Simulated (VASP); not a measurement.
# YLuAs2 (P1) in VASP: single point with PBEsol

Aim: the single point of YLuAs2 with PBEsol.

All numbers are computed with VASP 6.6.1; they aren't measurements. Logs are shortened: lines on timing, memory, paths and dates and some standing lists are left out, and cuts for length are marked.

## 1. The cell of the first run

The typed cell holds 16 atoms: a = 8.067 Å, b = 8.067 Å, c = 5.699 Å, α = 90.00°, β = 90.00°, γ = 90.00°.

## 2. Single point, PBEsol

The input, INCAR:

```
SYSTEM = YLuAs2
PREC = Accurate
ENCUT = 520
EDIFF = 1E-6
ISMEAR = -1
SIGMA = 0.086
LREAL = Auto
LASPH = .TRUE.
NELM = 80
ALGO = Normal
ISIF = 2
LWAVE = .FALSE.
LCHARG = .TRUE.
GGA = PS
LELF = .TRUE.
LVHAR = .TRUE.
NBANDS = 106
```

The input, KPOINTS:

```
regular mesh
0
G
  2 2 2
  0 0 0
```

The input, POSCAR:

```
YLuAs2
1.0
    8.0671180000      0.0000000000      0.0000000000
    0.0000000000      8.0671180000      0.0000000000
    0.0000000000      0.0000000000      5.6986630000
Y As Lu
4 8 4
Direct
   -0.0016437097     -0.0024516810     -0.0175551704
   -0.0072325705      0.4914033735     -0.0047802441
    0.4923565020      0.0031918462     -0.0007222747
    0.5177624773      0.5083423845      0.0260587440
    0.0008245820      0.0029226051      0.5007104298
    0.2590386059      0.2600835887      0.0004415071
    0.0126441686      0.5186475517      0.4857700833
    0.2455641531      0.7559035333      0.0208706849
    0.5010358098     -0.0234674886      0.4792501329
    0.7570368997      0.2402182539      0.0094867866
    0.4986868917      0.4929326681      0.5086193025
    0.7319840865      0.7584228965      0.0256412776
    0.2448410944      0.2483696160      0.4889880311
    0.2557125110      0.7696194601      0.4908595227
    0.7389335324      0.2543293652      0.5070278765
    0.7586300337      0.7458539716      0.5106746969
```

Potentials or basis: VASP PAW PBE potentials, release 64 (Y_sv, As, Lu).

Launch:

```
$ cat potpaw_PBE.64/Y_sv/POTCAR potpaw_PBE.64/As/POTCAR potpaw_PBE.64/Lu/POTCAR > POTCAR
$ mpirun -np 1 vasp_std > vasp.out
```

OUTCAR:

```text
SYSTEM = YLuAs2
   PREC = Accurate
   ENCUT = 520
   EDIFF = 1E-6
   ISMEAR = -1
   LREAL = Auto
   LASPH = .TRUE.
   NELM = 80
   ISIF = 2
   GGA = PS

 ion  position               nearest neighbor table
   1  0.998  0.998  0.982-   5 2.75  10 2.77   8 2.80  12 2.90   5 2.95   6 2.99  16 3.88  14 3.94
                             2 3.98   3 3.99  13 3.99  15 4.00  14 4.01  13 4.05   3 4.08   2 4.08
   2  0.993  0.491  0.995-  10 2.78   7 2.81   6 2.85   7 2.92   8 2.96  12 3.02   4 3.84  16 3.93
                            15 3.95   1 3.98  13 3.99  13 4.04  15 4.04  16 4.05   1 4.08   4 4.24
   3  0.492  0.003  0.999-   9 2.74  12 2.77   6 2.80   8 2.82  10 2.87   9 2.97  14 3.88  14 3.95
                            13 3.96   1 3.99  15 3.99   4 4.00  13 4.04  15 4.05   4 4.08   1 4.08
   4  0.518  0.508  0.026-  12 2.66  11 2.76   6 2.90  10 2.90  11 2.96   8 2.97   2 3.84  15 3.86
                            16 3.88  14 3.99   3 4.00  16 4.01  15 4.02  13 4.03   3 4.08   2 4.24
   5  0.001  0.003  0.501-   1 2.75  14 2.79  13 2.79  16 2.85  15 2.93   1 2.95
   6  0.259  0.260  0.000-  13 2.79   3 2.80   2 2.85   4 2.90  13 2.92   1 2.99
   7  0.013  0.519  0.486-  16 2.75   2 2.81  14 2.82  13 2.87   2 2.92  15 3.07
   8  0.246  0.756  0.021-  14 2.68   1 2.80   3 2.82   2 2.96   4 2.97  14 3.02
   9  0.501  0.977  0.479-  14 2.59   3 2.74  16 2.80  15 2.95   3 2.97  13 3.01
  10  0.757  0.240  0.009-   1 2.77   2 2.78  15 2.84   3 2.87  15 2.87   4 2.90
  11  0.499  0.493  0.509-  15 2.73   4 2.76  13 2.85  16 2.93   4 2.96  14 2.97
  12  0.732  0.758  0.026-   4 2.66   3 2.77  16 2.77   1 2.90  16 2.94   2 3.02
  13  0.245  0.248  0.489-   6 2.79   5 2.79  11 2.85   7 2.87   6 2.92   9 3.01   3 3.96   2 3.99
                             1 3.99   4 4.03   2 4.04   3 4.04   1 4.05
  14  0.256  0.770  0.491-   9 2.59   8 2.68   5 2.79   7 2.82  11 2.97   8 3.02   3 3.88   1 3.94
                             3 3.95   4 3.99   1 4.01
  15  0.739  0.254  0.507-  11 2.73  10 2.84  10 2.87   5 2.93   9 2.95   7 3.07   4 3.86   2 3.95
                             3 3.99   1 4.00   4 4.02   2 4.04   3 4.05
  16  0.759  0.746  0.511-   7 2.75  12 2.77   9 2.80   5 2.85  11 2.93  12 2.94   4 3.88   1 3.88
                             2 3.93   4 4.01   2 4.05

  LATTYP: Found a simple tetragonal cell.
 ALAT       =     8.0671180000
 C/A-ratio  =     0.7064063027

  Lattice vectors:

 A1 = (   8.0671180000,   0.0000000000,   0.0000000000)
 A2 = (   0.0000000000,   8.0671180000,   0.0000000000)
 A3 = (   0.0000000000,   0.0000000000,   5.6986630000)

Analysis of symmetry for initial positions (statically):
=====================================================================
 Subroutine PRICEL returns:
 Original cell was already a primitive cell.

 Routine SETGRP: Setting up the symmetry group for a
 simple tetragonal supercell.

 Subroutine GETGRP returns: Found  1 space group operations
 (whereof  1 operations were pure point group operations)
 out of a pool of 16 trial point group operations.

The static configuration has the point symmetry C_1 .

Analysis of symmetry for dynamics (positions and initial velocities):
=====================================================================
 Subroutine PRICEL returns:
 Original cell was already a primitive cell.

 Routine SETGRP: Setting up the symmetry group for a
 simple tetragonal supercell.

 Subroutine GETGRP returns: Found  1 space group operations
 (whereof  1 operations were pure point group operations)
 out of a pool of 16 trial point group operations.

The dynamic configuration has the point symmetry C_1 .

 Subroutine INISYM returns: Found  1 space group operations
 (whereof  1 operations are pure point group operations),
 and found     1 'primitive' translations

----------------------------------------------------------------------------------------

                                     Primitive cell

  volume of cell :     370.8598

  direct lattice vectors                    reciprocal lattice vectors
     8.067118000  0.000000000  0.000000000     0.123960007  0.000000000  0.000000000
     0.000000000  8.067118000  0.000000000     0.000000000  0.123960007  0.000000000
     0.000000000  0.000000000  5.698663000     0.000000000  0.000000000  0.175479757

  length of vectors
     8.067118000  8.067118000  5.698663000     0.123960007  0.123960007  0.175479757

  position of ions in fractional coordinates (direct lattice)
     0.998356290  0.997548319  0.982444830
     0.992767429  0.491403373  0.995219756
     0.492356502  0.003191846  0.999277725
     0.517762477  0.508342384  0.026058744
     0.000824582  0.002922605  0.500710430
     0.259038606  0.260083589  0.000441507
[... 8 lines left out ...]
     0.738933532  0.254329365  0.507027876
     0.758630034  0.745853972  0.510674697

  ion indices of the primitive-cell ions
   primitive index   ion index
                 1           1
                 2           2
                 3           3
                 4           4
                 5           5
                 6           6
[... 8 lines left out ...]
                15          15
                16          16

----------------------------------------------------------------------------------------

 KPOINTS: regular mesh

Automatic generation of k-mesh.
 Grid dimensions read from file:
 generate k-points for:    2    2    2

 Generating k-lattice:

  Cartesian coordinates                     Fractional coordinates (reciprocal lattice)
     0.061980003  0.000000000  0.000000000     0.500000000  0.000000000  0.000000000
     0.000000000  0.061980003  0.000000000     0.000000000  0.500000000  0.000000000
     0.000000000  0.000000000  0.087739879     0.000000000  0.000000000  0.500000000

  Length of vectors
     0.061980003  0.061980003  0.087739879

  Shift w.r.t. Gamma in fractional coordinates (k-lattice)
     0.000000000  0.000000000  0.000000000

 Subroutine IBZKPT returns following result:
 ===========================================

 Found      8 irreducible k-points:

 Following reciprocal coordinates:
            Coordinates               Weight
  0.000000  0.000000  0.000000      1.000000
  0.500000  0.000000  0.000000      1.000000
  0.000000  0.500000  0.000000      1.000000
  0.500000  0.500000  0.000000      1.000000
  0.000000  0.000000  0.500000      1.000000
  0.500000  0.000000  0.500000      1.000000
  0.000000  0.500000  0.500000      1.000000
  0.500000  0.500000  0.500000      1.000000
   k-points           NKPTS =      8   k-points in BZ     NKDIM =      8   number of bands    NBANDS=    106
   number of dos      NEDOS =    301   number of ions     NIONS =     16
   total plane-waves  NPLWV = 151200
   dimension x,y,z NGX =    60 NGY =   60 NGZ =   42
   dimension x,y,z NGXF=   120 NGYF=  120 NGZF=   84
   ions per type =               4   8   4
   NGX,Y,Z   is equivalent  to a cutoff of  12.36, 12.36, 12.25 a.u.
   NGXF,Y,Z  is equivalent  to a cutoff of  24.73, 24.73, 24.51 a.u.
 SYSTEM =  YLuAs2
   PREC   = accura    normal or accurate (medium, high low for compatibility)
   ISTART =      0    job   : 0-new  1-cont  2-samecut
   ICHARG =      2    charge: 1-file 2-atom 10-const
   ISPIN  =      1    spin polarized calculation?
   LNONCOLLINEAR =      F non collinear calculations
   LSORBIT =      F    spin-orbit coupling
   LASPH  =      T    aspherical Exc in radial PAW
   ENCUT  =  520.0 eV  38.22 Ry    6.18 a.u.  15.00 15.00 10.60*2*pi/ulx,y,z
   NELM   =     80;   NELMIN=  2; NELMDL= -5     # of ELM steps
   EDIFF  = 0.1E-05   stopping-criterion for ELM
   LREAL  =      T    real-space projection
   EDIFFG = 0.1E-04   stopping-criterion for IOM
   NSW    =      0    number of steps for IOM
   IBRION =     -1    ionic relax: 0-MD 1-quasi-New 2-CG
   NFREE  =      0    steps in history (QN), initial steepest desc. (CG)
   ISIF   =      2    stress and relaxation
   ISYM   =      2    0-nonsym 1-usesym 2-fastsym
   POTIM  = 0.5000    time-step for ionic-motion
   TEBEG  =    0.0;   TEEND  =   0.0 temperature during run
   PSTRESS=    0.0 pullay stress
   NELECT =     184.0000    total number of electrons
   NUPDOWN=      -1.0000    fix difference up-down
   EMIN   =  10.00;   EMAX   =-10.00  energy-range for DOS
   EFERMI =   0.00;   METHOD = LEGACY
   ISMEAR =    -1;   SIGMA  =   0.09  broadening in eV -4-tet -1-fermi 0-gaus
   EFERMI_NEDOS =   21; number of points for ismear=-14 and -15
   IALGO  =     38    algorithm
   IMIX   =      4    mixing-type and parameters
     AMIX     =   0.40;   BMIX     =  1.00
     AMIX_MAG =   1.60;   BMIX_MAG =  1.00
  volume/ion in A,a.u.               =      23.18       156.42
  Fermi-wavevector in a.u.,A,eV,Ry     =   1.296017  2.449118 22.853178  1.679661
  Thomas-Fermi vector in A             =   2.427500
   LORBIT       =      0    0 simple, 1 ext, 2 COOP (PROOUT), +10 PAW based schemes
   GGA     = PS    functional components
   LHFCALC =     F    Hartree Fock is set to
   AEXX    =    0.0000 exact exchange contribution
   IVDW    =     0    specifies the selected vdW correction
   LEPSILON=     F    determine dielectric tensor
   LRPA    =     F    only Hartree local field effects (RPA)
 non-spin polarized calculation
  energy-cutoff  :      520.00
  volume of cell :      370.86
 maximum number of plane-waves:     10060
 NGX is ok and might be reduce to    60
   NGX = 29   NGY = 29   NGZ = 21

 number of electron     183.9999995 magnetization

 Free energy of the ion-electron system (eV)
  ---------------------------------------------------
  ext. energy  EPLUGINS =         0.00000000
  ---------------------------------------------------
  free energy    TOTEN  =      -110.76848329 eV

  energy without entropy =     -110.74600024  energy(sigma->0) =     -110.75724177

 E-fermi :   3.7870     XC(G=0): -10.6047

 val. band max:        3.4497873899   @ k =   0.0000   0.0000   0.0000
 cond. band min:       4.0797915283   @ k =   0.5000   0.5000   0.0000
 fundamental gap:      0.6300041383
 Fermi energy:         3.7870227273

 k-point     1 :       0.0000    0.0000    0.0000
  band No.  band energies     occupation
      1     -52.3150      2.00000
      2     -52.2386      2.00000
      3     -52.1518      2.00000
      4     -51.9733      2.00000
      5     -38.3582      2.00000
      6     -38.2561      2.00000
[... 845 lines left out ...]
    103       7.2613      0.00000
    104       7.3542      0.00000
 [bands above 104 left out]

------------------------ aborting loop because EDIFF is reached ----------------------------------------

  FORCE on cell =-STRESS in cart. coord.  units (eV):
  Direction    XX          YY          ZZ          XY          YZ          ZX
  --------------------------------------------------------------------------------------
  -------------------------------------------------------------------------------------
  Total        0.6484913      0.1714724      1.9859118      0.8707682     -0.1825745      0.1758696
  in kB        2.8015923      0.7407897      8.5794755      3.7618663     -0.7887530      0.7597863
  external PRESSURE =       4.0406191 kB  Pullay stress =       0.0000000 kB

 VOLUME and BASIS-vectors are now :
 -----------------------------------------------------------------------------
  energy-cutoff  :      520.00
  volume of cell :      370.86
      direct lattice vectors                 reciprocal lattice vectors
     8.067118000  0.000000000  0.000000000     0.123960007  0.000000000  0.000000000
     0.000000000  8.067118000  0.000000000     0.000000000  0.123960007  0.000000000
     0.000000000  0.000000000  5.698663000     0.000000000  0.000000000  0.175479757

 POSITION                                       TOTAL-FORCE (eV/Angst)
 -----------------------------------------------------------------------------------
      8.05386      8.04734      5.59862         0.262088      0.094805      0.762902
      8.00877      3.96421      5.67142         0.528306      0.606292     -0.102595
      3.97190      0.02575      5.69455         0.044676      0.026783     -0.597799
      4.17685      4.10086      0.14850        -1.163073     -0.672212     -0.799028
      0.00665      0.02358      2.85338        -0.318381      0.072049     -0.510602
      2.08970      2.09812      0.00252        -0.524306     -0.087405     -0.316431
[... 8 lines left out ...]
      5.96106      2.05170      2.88938         0.475461     -0.327993     -0.046186
      6.11996      6.01689      2.91016        -0.220836      0.064511      0.254490
 -----------------------------------------------------------------------------------
    total drift:                               -0.017141     -0.001675      0.008504

  FREE ENERGIE OF THE ION-ELECTRON SYSTEM (eV)
  ---------------------------------------------------
  free  energy   TOTEN  =      -110.7684832892 eV

  energy  without entropy=     -110.7460002427  energy(sigma->0) =     -110.75724177
```

Wall time 6.6 min (1 thread of Intel Xeon 6975P-C (Granite Rapids), shared host); peak memory 0.5 GiB.

Results:

| Property | Result |
| --- | --- |
| Free energy | -110.7685 eV |
| Pressure | 0.4 GPa |
| Largest force | 2.080 eV/Å |
| Band gap on the k mesh | 0.63 eV (least direct gap 0.65 eV) |

Forces in eV/Å, atoms in the order of the input:
```
Y    0.262  0.095  0.763
Y    0.528  0.606 -0.103
Y    0.045  0.027 -0.598
Y   -1.163 -0.672 -0.799
As  -0.318  0.072 -0.511
As  -0.524 -0.087 -0.316
As  -0.298 -0.833  0.561
As   0.152 -0.484 -1.150
As   0.690  1.664  1.039
As  -0.519  0.412 -0.142
As  -0.040  0.332  0.589
As   1.400  0.065 -0.775
Lu   0.262  0.229  0.335
Lu  -0.731 -1.163  0.898
Lu   0.475 -0.328 -0.046
Lu  -0.221  0.065  0.254
```

Caveat: the k points lie up to 0.55 Å⁻¹ apart; the atoms stand as in a frame of molecular dynamics; semilocal functionals underestimate gaps, and a narrow one can read as zero; the PAW data sets were made with another functional, which shifts forces and pressure a little; spin-orbit coupling is left out, which moves the levels of the heavy elements. A k mesh can miss the band edges.
